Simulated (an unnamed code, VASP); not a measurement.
# Cross-check of CoO (zincblende prototype) between VASP and the unnamed code, part 2 of 3

Aim: how closely do two programs agree when they are given the same cell, functional and k mesh? The cell is invented: As first built, before any earlier steps moved the atoms or strained the cell (in the runner's words): zincblende prototype, lattice guessed from radii. It may not be a known or stable phase. The cell is taken from a series of runs on this material, whose earlier steps may have relaxed, scaled, displaced or heated it; both programs get it as it stands.

VASP 6.6.1 and the unnamed code.

So far: The structure; the unnamed code: single point, LDA, DFT+U, pair 1.

## 3. VASP: single point, LDA, DFT+U, pair 1

Level of this step: LDA, DFT+U (Co d 4.38 eV), spin-polarised from a ferrimagnetic start; plane waves and PAW (Co, O); invented cell (VASP).

The same cell, functional (in two slightly different forms), mesh and smearing now go to VASP, with its own data sets.

Lines of VASP's logs that name or quote its potential files are left out.

INCAR

```
SYSTEM = CoO
PREC = Accurate
ENCUT = 520
EDIFF = 1E-06
NELM = 200
ISMEAR = -1
SIGMA = 0.05
LREAL = .FALSE.
ALGO = Normal
GGA = PW92
NBANDS = 33
ISPIN = 2
MAGMOM = 2.41 2.41 -2.35 0.1 0.1 0.01
LDAU = .TRUE.
LDAUTYPE = 2
LDAUL = 2 -1
LDAUU = 4.38 0
LDAUJ = 0 0
LDAUPRINT = 1
LASPH = .TRUE.
LMAXMIX = 4
LORBIT = 11
LWAVE = .FALSE.
LCHARG = .FALSE.
ISIF = 2
GGA_COMPAT = .FALSE.
KPAR = 2
```

POSCAR

```
CoO
1.0
    0.0000000000     -2.2851447630     -2.2851447630
   -4.5702895260      0.0000000000      0.0000000000
    2.2851447630      4.5702895260     -2.2851447630
Co O
3 3
Direct
    0.6666666667      0.6666666667      0.3333333333
    0.3333333333      0.3333333333      0.6666666667
    0.0000000000      0.0000000000      0.0000000000
    0.1666666667      0.4166666667      0.3333333333
    0.8333333333      0.0833333333      0.6666666667
    0.5000000000      0.7500000000      0.0000000000
```

KPOINTS

```
Automatic mesh
0
Gamma
9 9 9
0 0 0
```

Potentials, in the order of the species: Co and O (LDA family, release 64).

Started as:

```
$ mpirun -np 2 vasp_std
```

Numbers of over 12 decimals in the logs are rounded to 6 here.

Log:

```text
[banner, memory and clock lines left out]
running    2 mpi-ranks, on    1 nodes
 distrk:  each k-point on    1 cores,    2 groups
 distr:  one band on    1 cores,    1 groups

 POSCAR found type information on POSCAR CoO
 POSCAR found :  2 types and       6 ions
|                                                                             |
|               ----> ADVICE to this user running VASP <----                  |
|                                                                             |
|     You enforced a specific xc type in the INCAR file but a different       |
|     [... a line on the potential file left out ...]
|     I HOPE YOU KNOW WHAT YOU ARE DOING!                                     |
|                                                                             |

 LDA part: xc-table for (Slater(with rela. corr.)+PW92), standard interpolation
 POSCAR, INCAR and KPOINTS ok, starting setup
 FFT: planning ... GRIDC
 FFT: planning ... GRID_SOFT
 FFT: planning ... GRID
 WAVECAR not read
 entering main loop
       N       E                     dE             d eps       ncg     rms          rms(c)
DAV:   1     0.430973814010E+03    0.43097E+03   -0.20270E+04 16508   0.159E+03
DAV:   2     0.210519676732E+02   -0.40992E+03   -0.37509E+03 16905   0.374E+02
DAV:   3    -0.401782535512E+02   -0.61230E+02   -0.58429E+02 19432   0.166E+02
DAV:   4    -0.424005316862E+02   -0.22223E+01   -0.22091E+01 18978   0.342E+01
DAV:   5    -0.424591484808E+02   -0.58617E-01   -0.58576E-01 22578   0.515E+00    0.296E+01
DAV:   6    -0.394853226340E+02    0.29738E+01   -0.73106E+01 25086   0.121E+02    0.362E+01
DAV:   7    -0.378232977662E+02    0.16620E+01   -0.15016E+01 19906   0.748E+01    0.157E+01
DAV:   8    -0.390283640483E+02   -0.12051E+01   -0.39602E+00 23521   0.186E+01    0.107E+01
DAV:   9    -0.392785649644E+02   -0.25020E+00   -0.72871E-01 29259   0.132E+01    0.244E+00
DAV:  10    -0.394714204247E+02   -0.19286E+00   -0.30335E-01 24747   0.898E+00    0.103E+00
DAV:  11    -0.394677422587E+02    0.36782E-02   -0.73702E-02 20747   0.286E+00    0.492E-01
DAV:  12    -0.394724135365E+02   -0.46713E-02   -0.14312E-02 21848   0.104E+00    0.245E-01
DAV:  13    -0.394727542748E+02   -0.34074E-03   -0.10425E-03 21471   0.304E-01    0.147E-01
DAV:  14    -0.394734436562E+02   -0.68938E-03   -0.19301E-03 27457   0.405E-01    0.845E-02
DAV:  15    -0.394737486179E+02   -0.30496E-03   -0.65944E-04 23993   0.196E-01    0.513E-02
DAV:  16    -0.394739075687E+02   -0.15895E-03   -0.30108E-04 25526   0.153E-01    0.401E-02
DAV:  17    -0.394741750540E+02   -0.26749E-03   -0.93942E-04 26430   0.225E-01    0.315E-02
DAV:  18    -0.394744582216E+02   -0.28317E-03   -0.24041E-03 25398   0.315E-01    0.197E-02
DAV:  19    -0.394745424437E+02   -0.84222E-04   -0.55663E-04 25602   0.146E-01    0.158E-02
DAV:  20    -0.394745739166E+02   -0.31473E-04   -0.14873E-04 23635   0.848E-02    0.111E-02
DAV:  21    -0.394746026134E+02   -0.28697E-04   -0.39991E-04 24686   0.127E-01    0.657E-03
DAV:  22    -0.394746086501E+02   -0.60366E-05   -0.82094E-05 19782   0.534E-02    0.455E-03
DAV:  23    -0.394746093887E+02   -0.73865E-06   -0.56354E-06 14522   0.190E-02
   1 F= -.39474609E+02 E0= -.39474609E+02  d E =-.325673E-06  mag=     3.0000
```

Hardware: 2 MPI ranks of AMD EPYC 7R43 (Zen 3), shared host.

From OUTCAR (step 3):

```text
ion  position               nearest neighbor table
   1  0.667  0.667  0.333-   6 1.98   5 1.98   4 1.98   4 1.98
   2  0.333  0.333  0.667-   6 1.98   5 1.98   5 1.98   4 1.98
   3  0.000  0.000  0.000-   5 1.98   4 1.98   6 1.98   6 1.98
   4  0.167  0.417  0.333-   3 1.98   1 1.98   1 1.98   2 1.98
   5  0.833  0.083  0.667-   3 1.98   2 1.98   1 1.98   2 1.98
   6  0.500  0.750  0.000-   1 1.98   2 1.98   3 1.98   3 1.98

  LATTYP: Found a body centered orthorhombic cell.
 ALAT       =     3.2316827158
 B/A-ratio  =     1.4142135624
 C/A-ratio  =     3.0000000000

 Subroutine GETGRP returns: Found  4 space group operations
 (whereof  4 operations were pure point group operations)

The static configuration has the point symmetry C_2v.

 Found    125 irreducible k-points:

   k-points           NKPTS =    125   k-points in BZ     NKDIM =    125   number of bands    NBANDS=     33

   dimension x,y,z NGX =    24 NGY =   36 NGZ =   42
   dimension x,y,z NGXF=    48 NGYF=   72 NGZF=   84

   ENCUT  =  520.0 eV  38.22 Ry    6.18 a.u.   6.01  8.50 10.41*2*pi/ulx,y,z

   NELECT =      45.0000    total number of electrons

 k-points in reciprocal lattice and weights: Automatic mesh
   0.00000000  0.00000000  0.00000000       0.001
   0.11111111  0.00000000  0.00000000       0.005
   0.22222222  0.00000000  0.00000000       0.005
   0.33333333  0.00000000  0.00000000       0.005
   0.44444444  0.00000000  0.00000000       0.005
   0.00000000  0.11111111  0.00000000       0.005
   0.11111111  0.11111111  0.00000000       0.011
   0.22222222  0.11111111  0.00000000       0.011
   0.33333333  0.11111111  0.00000000       0.011
[...]
o =  0.9808  v =  0.0000  0.0000  0.0000  0.0000  0.0000  0.0000  0.9903  0.0695  0.0000 -0.1204      0.0000  0.0000  0.0000  0.0000  0.0000  0.0000  0.0000  0.0000  0.0000  0.0000
  o =  0.9860  v =  0.0000  0.0000  0.0000  0.0000  0.0000 -0.7071  0.0000  0.0000 -0.7071  0.0000      0.0000  0.0000  0.0000  0.0000  0.0000  0.0000  0.0000  0.0000  0.0000  0.0000

 average (electrostatic) potential at core
       1 -83.3104       2 -83.3104       3 -83.3057       4 -71.2495       5 -71.2495
       6 -71.2541

 E-fermi :   5.0632

 spin component 1
 k-point     1 :       0.0000    0.0000    0.0000
  band No.  band energies     occupation
    ...
     20       3.4265      1.00000
     21       3.6217      1.00000
     22       3.6381      1.00000
     23       3.7979      1.00000
     24       4.0929      1.00000
     25       5.4887      0.00020
     26       7.3520      0.00000
     27       7.6037      0.00000
     28       8.0732      0.00000
     29      11.9586      0.00000
    ...

 k-point     2 :       0.1111    0.0000    0.0000
  band No.  band energies     occupation
    ...
     20       3.3861      1.00000
     21       3.3932      1.00000
     22       3.4936      1.00000
     23       3.8600      1.00000
     24       3.9219      1.00000
     25       5.9965      0.00000
     26       7.2848      0.00000
     27       7.5622      0.00000
     28       7.9822      0.00000
     29      11.9019      0.00000
    ...

 k-point     3 :       0.2222    0.0000    0.0000
  band No.  band energies     occupation
    ...
     20       2.8860      1.00000
     21       3.2019      1.00000
     22       3.2883      1.00000
     23       3.7587      1.00000
     24       3.9419      1.00000
     25       6.7532      0.00000
     26       7.3676      0.00000
     27       7.4884      0.00000
     28       7.7699      0.00000
     29      11.5231      0.00000
    ...

 k-point     4 :       0.3333    0.0000    0.0000
  band No.  band energies     occupation
    ...
     20       2.5334      1.00000
     21       2.9563      1.00000
     22       3.0403      1.00000
     23       3.5881      1.00000
     24       4.0274      1.00000
     25       6.7810      0.00000
     26       7.2356      0.00000
     27       7.4467      0.00000
     28       8.6156      0.00000
     29      10.9531      0.00000
    ...

 k-point     5 :       0.4444    0.0000    0.0000
  band No.  band energies     occupation
    ...
     20       2.5272      1.00000
     21       2.7518      1.00000
     22       2.7938      1.00000
     23       3.4553      1.00000
     24       4.1003      1.00000
     25       6.7502      0.00000
     26       7.1070      0.00000
     27       7.1927      0.00000
     28       9.9821      0.00000
     29      10.5806      0.00000
    ...

 k-point     6 :       0.0000    0.1111    0.0000
  band No.  band energies     occupation
    ...
     20       3.1849      1.00000
     21       3.5891      1.00000
     22       3.7588      1.00000
     23       3.8119      1.00000
     24       4.1095      1.00000
     25       5.7673      0.00000
     26       7.3735      0.00000
     27       7.5928      0.00000
     28       8.0691      0.00000
     29      11.8162      0.00000
    ...

  Total       -4.8064220     -4.7626685     -4.7626685      0.0000000      0.4189137     -0.0000000
  in kB     -107.5573461   -106.5782382   -106.5782382      0.0000000      9.3743848     -0.0000000
  external PRESSURE =    -106.9046075 kB  Pullay stress =       0.0000000 kB

  energy-cutoff  :      520.00
  volume of cell :       71.60
      direct lattice vectors                 reciprocal lattice vectors
     0.000000000 -2.285144763 -2.285144763     0.000000000 -0.145869679 -0.291739358
    -4.570289526  0.000000000  0.000000000    -0.218804519  0.072934840 -0.072934840
     2.285144763  4.570289526 -2.285144763     0.000000000  0.145869679 -0.145869679

 POSITION                                       TOTAL-FORCE (eV/Angst)
 -----------------------------------------------------------------------------------
     -2.28514     -0.00000     -2.28514        -0.072009     -0.035480      0.035480
      0.00000      2.28514     -2.28514        -0.072009      0.035480     -0.035480
      0.00000      0.00000      0.00000        -0.164185     -0.000000      0.000000
     -1.14257      1.14257     -1.14257         0.120713     -0.045965      0.045965
      1.14257      1.14257     -3.42772         0.120713      0.045965     -0.045965
     -3.42772     -1.14257     -1.14257         0.066776     -0.000000     -0.000000
 -----------------------------------------------------------------------------------
    total drift:                                0.000011     -0.000017      0.000007

  FREE ENERGIE OF THE ION-ELECTRON SYSTEM (eV)
  ---------------------------------------------------
  free  energy   TOTEN  =       -39.4746093887 eV

  energy  without entropy=      -39.4746090630  energy(sigma->0) =      -39.47460923

 total charge
# of ion       s       p       d       tot
------------------------------------------
    1        0.355   0.432   7.187   7.974
    2        0.355   0.432   7.187   7.974
    3        0.353   0.433   7.190   7.976
    4        1.534   3.443   0.000   4.977
    5        1.534   3.443   0.000   4.977
    6        1.535   3.442   0.000   4.976
--------------------------------------------------
tot          5.667  11.623  21.564  38.854

 magnetization (x)
# of ion       s       p       d       tot
------------------------------------------
    1        0.012   0.044   2.595   2.651
    2        0.012   0.044   2.595   2.651
    3       -0.009  -0.041  -2.538  -2.587
    4        0.007   0.085   0.000   0.092
    5        0.007   0.085   0.000   0.092
    6        0.000   0.005   0.000   0.005
--------------------------------------------------
tot          0.030   0.224   2.651   2.905

[... 6 further parts left out ...]
```

The magnetic state follows from one typed start and may not be the lowest.

## 4. Differences

Known differences besides the potentials themselves: VASP starts from the moments at which the unnamed code ended; U acts on the PAW sphere in VASP and on atomic orbitals in the unnamed code, so only states and trends compare; the data sets hold 69 valence electrons in the unnamed code (on its default PAW (the set named soft_2) files) and 45 in VASP; the cutoff is 420 eV in the unnamed code and 520 eV in VASP; VASP's log shows a relativistic correction to its local exchange, the unnamed code's none; site moments are counted in spheres of each program's own size. Total energies have different zeros and are not compared.

Both answers:

```tsv
quantity	unnamed code	VASP	difference
total moment (μB)	3.00	3.00	0.00
moment on Co1 (μB)	2.41	2.65	-0.24
moment on Co2 (μB)	2.41	2.65	-0.24
moment on Co3 (μB)	-2.35	-2.59	+0.23
moment on O4 (μB)	0.10	0.09	+0.01
moment on O5 (μB)	0.10	0.09	+0.01
```

## 5. The unnamed code: single point, LDA, DFT+U, pair 2

A single point takes one fixed geometry, so differences don't come from the geometry; what else differs is listed under the comparison.

The cell is taken from a series of runs on this material, whose earlier steps may have relaxed, scaled, displaced or heated it; both programs get it as it stands.

input.yaml

```yaml
crystal:
  lattice:
    - [0.0, -2.285144763, -2.285144763]
    - [-4.570289526, 0.0, 0.0]
    - [2.285144763, 4.570289526, -2.285144763]
  atoms:
    - { symbol: Co, position: [0.666666667, 0.666666667, 0.333333333], spin: 3.0 }
    - { symbol: Co, position: [0.333333333, 0.333333333, 0.666666667], spin: 3.0 }
    - { symbol: Co, position: [0.0, 0.0, 0.0], spin: 3.0 }
    - { symbol: O, position: [0.166666667, 0.416666667, 0.333333333] }
    - { symbol: O, position: [0.833333333, 0.083333333, 0.666666667] }
    - { symbol: O, position: [0.5, 0.75, 0.0] }
magnetization:
  spin_polarized: true
kpoints:
  mp_grid: { grid: [9, 9, 9] }
hamiltonian:
  xc: lda
  hubbard:
    sites:
      - { species: Co, l: d, u_eff: 5.25 }
      - { site: 0, l: d, u_eff: 5.25, starting_ns: [{ spin: up, occupation_matrix: co1_major }, { spin: down, occupation_matrix: co1_minor }] }
      - { site: 1, l: d, u_eff: 5.25, starting_ns: [{ spin: up, occupation_matrix: co1_major }, { spin: down, occupation_matrix: co1_minor }] }
      - { site: 2, l: d, u_eff: 5.25, starting_ns: [{ spin: up, occupation_matrix: co1_major }, { spin: down, occupation_matrix: co1_minor }] }
    projectors: ortho-atomic
    occupation_matrices:
      co1_major:
        matrix:
          - [0.999, 0.0, 0.0, 0.0, 0.0]
          - [0.0, 0.994, 0.0, 0.0, 0.0]
          - [0.0, 0.0, 0.994, 0.0, 0.0]
          - [0.0, 0.0, 0.0, 0.999, 0.0]
          - [0.0, 0.0, 0.0, 0.0, 0.994]
      co1_minor:
        matrix:
          - [0.989, 0.0, 0.0, 0.0, 0.0]
          - [0.0, 0.115, 0.0, 0.0, 0.0]
          - [0.0, 0.0, 0.115, 0.0, 0.0]
          - [0.0, 0.0, 0.0, 0.989, 0.0]
          - [0.0, 0.0, 0.0, 0.0, 0.115]
scf:
  occupations: { method: fermi_dirac, width: 0.05 }
output:
  eigenvalues: true
```

Started as:

```
$ dft run input.yaml --threads 4 --pin off --max-ram 8192MiB --backend cpu --events-out ev --progress --plain --runs-dir out
```

Log:

```text
[...]
Crystal: 6 atoms, lattice volume = 71.597 Å³
Basis set: ecut = 420 eV, 1391 PW (Γ)
Bands: 47, of which v1, the nominal top of the filled ones, is band 35 counted from 1 (34 counted from 0)
Symmetry: 12 space group operations
[...]
k-points: 125 of 729 (time reversal used)
[...]
Starting moments: Σ|m| = 9 μB on 3 of 6 sites
[...]
k-point 0 ↑: bands = [... 31 lower, 5.2752, 7.0217, 7.0217, 7.9409, 7.9409, 9.4068, 9.4068, 9.4068, ... 8 higher]
  k-point 1 ↑: bands = [... 31 lower, 5.6544, 7.0521, 7.0610, 7.6120, 8.2585, 9.0986, 9.3507, 9.3931, ... 8 higher]
  k-point 2 ↑: bands = [... 31 lower, 6.0978, 7.0833, 7.2386, 7.2964, 8.5476, 8.6263, 9.1788, 9.3509, ... 8 higher]
  k-point 124 ↓: bands = [... 31 lower, 11.1062, 11.9018, 12.5748, 12.5748, 12.6986, 12.6986, 13.0853, 13.0853, ... 8 higher]
Occupation matrices written to <dir>
[key lines of the parts left out:]
SCF converged after 12 iterations
Magnetization: 9.0000 μB (39.0000 up, 30.0000 down)
Free energy (F): -16844.582978 eV
Fermi energy:    9.757681 eV
```

The job ended after 23 s (4 threads of Arm Neoverse V2, shared host; peak memory 0.87 GiB).

## 6. VASP: single point, LDA, DFT+U, pair 2

The same cell, functional (in two slightly different forms), mesh and smearing now go to VASP, with its own data sets.

INCAR, as its differences from that of step 3:

```diff
@@ -10,5 +10,5 @@
 GGA = PW92
-NBANDS = 33
+NBANDS = 36
 ISPIN = 2
-MAGMOM = 2.41 2.41 -2.35 0.1 0.1 0.01
+MAGMOM = 2.48 2.48 2.48 0.19 0.19 0.19
 LDAU = .TRUE.
@@ -16,3 +16,3 @@
 LDAUL = 2 -1
-LDAUU = 4.38 0
+LDAUU = 5.25 0
 LDAUJ = 0 0
```

POSCAR is that of step 3.

KPOINTS is that of step 3.

Started as:

```
$ mpirun -np 2 vasp_std
```

Log:

```text
[banner, memory and clock lines left out]
running    2 mpi-ranks, on    1 nodes
[...]
[... a notice as in an earlier step ...]

 LDA part: xc-table for (Slater(with rela. corr.)+PW92), standard interpolation
 POSCAR, INCAR and KPOINTS ok, starting setup
[...]
entering main loop
       N       E                     dE             d eps       ncg     rms          rms(c)
DAV:   1     0.435863300037E+03    0.43586E+03   -0.20191E+04 18040   0.147E+03
DAV:   2     0.215709051012E+02   -0.41429E+03   -0.37389E+03 18476   0.354E+02
DAV:   3    -0.394678011884E+02   -0.61039E+02   -0.58654E+02 19724   0.154E+02
DAV:   4    -0.414848539747E+02   -0.20171E+01   -0.20018E+01 21064   0.299E+01
[...]
DAV:  15    -0.386353267565E+02    0.22079E-04   -0.23130E-04 20940   0.207E-01    0.449E-02
DAV:  16    -0.386353327758E+02   -0.60193E-05   -0.81905E-05 22088   0.104E-01    0.997E-03
DAV:  17    -0.386353332649E+02   -0.48905E-06   -0.51174E-06 20088   0.209E-02
   1 F= -.38635333E+02 E0= -.38635333E+02  d E =-.114539E-05  mag=     9.0000
```

Parts of OUTCAR (step 6):

```text
  Total       -3.4669071     -3.4669715     -3.4669715      0.0000000      0.0015384      0.0000000
  in kB      -77.5818952    -77.5833370    -77.5833370      0.0000000      0.0344250      0.0000000
  external PRESSURE =     -77.5828564 kB  Pullay stress =       0.0000000 kB

 POSITION                                       TOTAL-FORCE (eV/Angst)
 -----------------------------------------------------------------------------------
     -2.28514     -0.00000     -2.28514        -0.000118     -0.000000     -0.000000
      0.00000      2.28514     -2.28514        -0.000118      0.000000     -0.000000
      0.00000      0.00000      0.00000        -0.000118      0.000000     -0.000000
     -1.14257      1.14257     -1.14257         0.000118     -0.000000      0.000000
      1.14257      1.14257     -3.42772         0.000118     -0.000000     -0.000000
     -3.42772     -1.14257     -1.14257         0.000118      0.000000      0.000000
 -----------------------------------------------------------------------------------
    total drift:                                0.000054     -0.000017      0.000007

  FREE ENERGIE OF THE ION-ELECTRON SYSTEM (eV)
  ---------------------------------------------------
  free  energy   TOTEN  =       -38.6353332649 eV

  energy  without entropy=      -38.6353321195  energy(sigma->0) =      -38.63533269

 magnetization (x)
# of ion       s       p       d       tot
------------------------------------------
    1        0.017   0.046   2.683   2.747
    2        0.017   0.046   2.683   2.747
    3        0.017   0.046   2.683   2.747
    4        0.012   0.152   0.000   0.164
    5        0.012   0.152   0.000   0.164
    6        0.012   0.152   0.000   0.164
--------------------------------------------------
tot          0.087   0.595   8.050   8.732

[... 1 part as in an earlier step ...]

[... 2 further parts left out ...]
[key lines of the parts left out:]
E-fermi :   4.9702
```

The run ends at a pressure of -7.76 GPa, with forces up to 1.2e-4 eV/Å.

## 7. Side by side

What differs besides the data sets and the points named for the pairs above, as far as they apply: the data sets hold 69 valence electrons in the unnamed code (on its default PAW (the set named soft_2) files) and 45 in VASP. Total energies have different zeros and are not compared.

Both answers:

```tsv
quantity	unnamed code	VASP	difference
total moment (μB)	9.00	9.00	0.00
moment on Co1 (μB)	2.48	2.75	-0.27
moment on Co2 (μB)	2.48	2.75	-0.27
moment on Co3 (μB)	2.48	2.75	-0.27
moment on O4 (μB)	0.19	0.16	+0.02
moment on O5 (μB)	0.19	0.16	+0.02
moment on O6 (μB)	0.19	0.16	+0.02
```

(Continued in part 3 of 3.)

[Lines on the potential files, build, host, timing and source positions are cut from VASP's logs without a mark.]

[Logs are printed without paths, hosts, clocks, repeated set-up lines and the standing remarks that a program may print on its own settings, such as how far it seeks lower states.]

[Hosts, paths, dates, database ids (printed as entryN), source tags and the programs' standing remarks are cut or masked in the printed files.]

[VASP runs that did not converge can be left out without a line of their own.]
